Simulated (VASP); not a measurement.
**PdIn (CsCl type): computed properties**

Level of theory: PBEsol GGA, VASP's PBE PAW potentials (set 64) (plane waves; VASP 6.6.1).

```yaml
space_group: Pm-3m (221)
cell: a = 3.2480 Å, b = 3.2480 Å, c = 3.2480 Å, α = 90.00°, β = 90.00°, γ = 90.00°
volume_per_atom: 17.13 Å³/atom
band gap (over mesh and band path): none (metal, semimetal or under 0.01 eV)
density: 10.72 g/cm³
optical Γ-point spectrum: 146 (×3) cm⁻¹
C11: 132 GPa
C12: 139 GPa
C44: 32.5 GPa
```

```yaml
crystal:
  lattice:
    - [3.24802, 0.00000, 0.00000]
    - [0.00000, 3.24802, 0.00000]
    - [0.00000, 0.00000, 3.24802]
  atoms:
    - { symbol: In, position: [0.50000, 0.50000, 0.50000] }
    - { symbol: Pd, position: [0.00000, 0.00000, 0.00000] }
```

Finite-difference elastic constants of metals are sensitive to mesh and smearing; shear constants can be off by tens of GPa. Here C11 comes out below C12, which breaks the Born criterion and would make the cubic cell unstable to tetragonal shear. The difference is smaller than that uncertainty, and PdIn is known in this structure, so the sign of C11 − C12 shouldn't be trusted. Unless said otherwise, spin-orbit coupling is left out, though it shifts the bands of the heavy elements here.

The compound is PdIn in the CsCl type structure. It was relaxed first. Symmetry was kept, so distortions that lower it aren't found. The electron count is odd and the run is not spin-polarised, which forces a metal.
